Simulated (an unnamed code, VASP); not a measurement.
# Cross-check of Hf between VASP and the unnamed code, part 2 of 2

Aim: how closely do two programs agree when they are given the same cell, functional and k mesh? The cell is taken from a series of runs on this material, whose earlier steps may have relaxed, scaled, displaced or heated it; both programs get it as it stands.

VASP 6.6.1 and the unnamed code.

So far. Step 5 (VASP: single point, LDA, pair 2): The run ends at a pressure of 2.89 GPa, with forces up to 0.98 eV/Å. Step 6 (unnamed code: single point, LDA, pair 2): The run ends at a pressure of 2.81 GPa, with forces up to 0.99 eV/Å.

**7. Side by side**

What differs besides the data sets and the points named for the pairs above, as far as they apply: the data sets hold 104 valence electrons in the unnamed code (on its PAW soft_1 files) and 40 in VASP. Total energies have different zeros and are not compared.

Both answers:

```csv
quantity,unnamed code,VASP,difference
pressure (GPa),2.81,2.89,-0.08
```

Forces (eV/Å; atoms numbered as in POSCAR):

```csv
atom,"unnamed code x, y, z","VASP x, y, z"
Hf1,"0.896, -0.291, -0.291","0.891, -0.291, -0.291"
Hf2,"-0.896, 0.291, 0.291","-0.891, 0.291, 0.291"
Hf3,"-0.220, -0.258, -0.258","-0.204, -0.258, -0.258"
Hf4,"0.220, 0.258, 0.258","0.204, 0.258, 0.258"
```

The forces differ by 6.8 meV/Å r.m.s., which is 1.6 % of the r.m.s. force of 0.436 eV/Å (both taken over all components).

**8. VASP: single point, LDA, pair 3**

A single point takes one fixed geometry, so differences don't come from the geometry; what else differs is listed under the comparison.

INCAR reads:

```
SYSTEM = Hf
PREC = Accurate
ENCUT = 500
EDIFF = 1E-06
NELM = 120
ISMEAR = 1
SIGMA = 0.2
LREAL = .FALSE.
ALGO = Normal
GGA = CA
NBANDS = 26
LASPH = .TRUE.
LORBIT = 11
LWAVE = .FALSE.
LCHARG = .FALSE.
ISIF = 2
GGA_COMPAT = .FALSE.
KPAR = 2
```

POSCAR reads:

```
Hf
1.0
   -1.7209589871      1.7209589871      1.7209589871
    0.0000000000     -3.4419179742      3.4419179742
    5.1628769613      1.7209589871      1.7209589871
Hf
4
Direct
    0.1356172965      0.0000000000      0.9755633116
    0.6143827035      0.5000000000      0.2744366884
    0.3643827035      0.0000000000      0.5244366884
    0.3856172965      0.5000000000      0.7255633116
```

KPOINTS reads:

```
Automatic mesh
0
Gamma
14 10 8
0 0 0
```

Potentials, in the order of the species: Hf_pv (LDA family, release 64).

Run with:

```
mpirun -np 2 vasp_std
```

Numbers of over 12 decimals in the logs are rounded to 6 here.

Log:

```text
[... set-up lines as in an earlier step ...]
 entering main loop
       N       E                     dE             d eps       ncg     rms          rms(c)
DAV:   1     0.145956740921E+03    0.14596E+03   -0.21952E+04 18128   0.144E+03
DAV:   2    -0.349432370726E+02   -0.18090E+03   -0.17741E+03 21434   0.342E+02
DAV:   3    -0.431704307549E+02   -0.82272E+01   -0.79591E+01 24306   0.444E+01
DAV:   4    -0.433574169321E+02   -0.18699E+00   -0.18533E+00 22330   0.650E+00
[...]
DAV:  13    -0.418114460698E+02    0.13011E-04   -0.62266E-05 22784   0.555E-02    0.241E-02
DAV:  14    -0.418114468697E+02   -0.79996E-06   -0.12418E-05 20172   0.211E-02    0.239E-02
DAV:  15    -0.418114466984E+02    0.17129E-06   -0.54017E-07 10516   0.511E-03
   1 F= -.41811447E+02 E0= -.41811134E+02  d E =-.939563E-03
```

From OUTCAR (step 8):

```text
  Total        5.4705218      0.9058661      0.9058661     -0.2003135     -1.5591369     -0.2003136
  in kB      107.4750839     17.7968455     17.7968455     -3.9354043    -30.6311488     -3.9354045
  external PRESSURE =      47.6895916 kB  Pullay stress =       0.0000000 kB

 POSITION                                       TOTAL-FORCE (eV/Angst)
 -----------------------------------------------------------------------------------
      4.80332      1.91230      1.91230         1.499567     -0.273306     -0.273306
      0.35956     -0.19134      3.25058        -1.499567      0.273306      0.273306
      2.08051      1.52962      1.52962        -1.196206     -0.509696     -0.509696
      3.08236      0.19134      3.63326         1.196206      0.509696      0.509696
 -----------------------------------------------------------------------------------
    total drift:                               -0.000000      0.000000     -0.000000

  FREE ENERGIE OF THE ION-ELECTRON SYSTEM (eV)
  ---------------------------------------------------
  free  energy   TOTEN  =       -41.8114466984 eV

  energy  without entropy=      -41.8105071357  energy(sigma->0) =      -41.81113351

[... 2 parts as in an earlier step ...]

[... 1 further part left out ...]
[key lines of the parts left out:]
E-fermi :   5.1411
```

The run ends at a pressure of 4.77 GPa, with forces up to 1.5 eV/Å.

**9. The unnamed code: single point, LDA, pair 3**

The same cell, functional (in two slightly different forms), mesh and smearing now go to the unnamed code, which takes its cutoff from its data sets.

The cell is taken from a series of runs on this material, whose earlier steps may have relaxed, scaled, displaced or heated it; both programs get it as it stands.

input.yaml reads:

```yaml
crystal:
  lattice:
    - [-1.7209589871, 1.7209589871, 1.7209589871]
    - [0.0, -3.4419179742, 3.4419179742]
    - [5.1628769613, 1.7209589871, 1.7209589871]
  atoms:
    - { symbol: Hf, position: [0.1356172965, 0.0, -0.0244366884] }
    - { symbol: Hf, position: [0.6143827035, 0.5, 0.2744366884] }
    - { symbol: Hf, position: [0.3643827035, 0.0, 0.5244366884] }
    - { symbol: Hf, position: [0.3856172965, 0.5, 0.7255633116] }
kpoints:
  mp_grid: { grid: [14, 10, 8] }
hamiltonian:
  xc: lda
  pseudopotentials: { kind: paw, paw: { folder: soft_1 }, xc_functional: pbe }
scf:
  occupations: { method: methfessel_paxton, width: 0.2 }
output:
  forces: true
  stress: true
  eigenvalues: true
```

Run with:

```
dft run input.yaml --threads 4 --pin off --max-ram 16384MiB --backend cpu --events-out ev --progress --plain --runs-dir out
```

Log:

```text
[...]
Crystal: 4 atoms, lattice volume = 81.551 Å³
Basis set: ecut = 420 eV, 1565 PW (Γ)
Bands: 63, of which v1, the nominal top of the filled ones, is band 52 counted from 1 (51 counted from 0)
Symmetry: 4 space group operations
[...]
k-points: 348 of 1120
[...]
k-point 0: bands = [... 48 lower, 18.3863, 18.5188, 18.8091, 19.1127, 19.7618, 20.1160, 20.9943, 21.4734, ... 7 higher]
  k-point 1: bands = [... 48 lower, 18.4520, 18.6005, 18.8881, 19.1784, 19.6890, 20.0075, 20.8336, 21.5893, ... 7 higher]
  k-point 2: bands = [... 48 lower, 18.6476, 18.8266, 19.0136, 19.2403, 19.3478, 19.9731, 20.4455, 21.2950, ... 7 higher]
  k-point 347: bands = [... 48 lower, 17.9066, 17.9066, 18.8969, 18.8969, 19.7631, 19.7631, 20.8597, 20.8597, ... 7 higher]
[key lines of the parts left out:]
SCF converged after 10 iterations
Free energy (F): -61908.995912 eV
Fermi energy:    19.432222 eV
P = ⅓ Tr σ = 4.7332 GPa (47.332 kbar)
```

Wall time 35 s (4 threads of Intel Xeon Platinum 8259CL at 2.50GHz (Skylake/Cascade Lake), shared host); peak memory 1.4 GiB.

The run ends at a pressure of 4.73 GPa, with forces up to 1.6 eV/Å.

**10. Comparison**

What differs besides the data sets and the points named for the pairs above, as far as they apply: the data sets hold 104 valence electrons in the unnamed code (on its PAW soft_1 files) and 40 in VASP. Total energies have different zeros and are not compared.

Both answers:

```csv
quantity,unnamed code,VASP,difference
pressure (GPa),4.73,4.77,-0.04
```

Forces (eV/Å; atoms numbered as in POSCAR):

```csv
atom,"unnamed code x, y, z","VASP x, y, z"
Hf1,"1.519, -0.271, -0.271","1.500, -0.273, -0.273"
Hf2,"-1.519, 0.271, 0.271","-1.500, 0.273, 0.273"
Hf3,"-1.228, -0.514, -0.514","-1.196, -0.510, -0.510"
Hf4,"1.228, 0.514, 0.514","1.196, 0.510, 0.510"
```

The forces differ by 16 meV/Å r.m.s., which is 1.8 % of the r.m.s. force of 0.851 eV/Å (both taken over all components).

**11. Summary of results**

```json
{
  "r.m.s. force difference (single point, LDA, pair 1)": "1.1 % of the r.m.s. force",
  "r.m.s. force difference (single point, LDA, pair 2)": "1.6 % of the r.m.s. force",
  "r.m.s. force difference (single point, LDA, pair 3)": "1.8 % of the r.m.s. force"
}
```

In words: The r.m.s. force difference is 1.8 % of the r.m.s. force (single point, LDA, pair 3), within the 3 % picked in this series as the mark of a large difference. The data sets hold unlike numbers of valence electrons (104 in the unnamed code and 40 in VASP), so part of the differences may come from the potentials. Such differences can come from data sets, numerical settings and the points named under the comparisons, not from the functional's error against experiment.

[Lines on the potential files, build, host, timing and source positions are cut from VASP's logs without a mark.]

[Logs are printed without paths, hosts, clocks, repeated set-up lines and the standing remarks that a program may print on its own settings, such as how far it seeks lower states.]

[Hosts, paths, dates, database ids (printed as entryN), source tags and the programs' standing remarks are cut or masked in the printed files.]

[VASP runs that did not converge can be left out without a line of their own.]
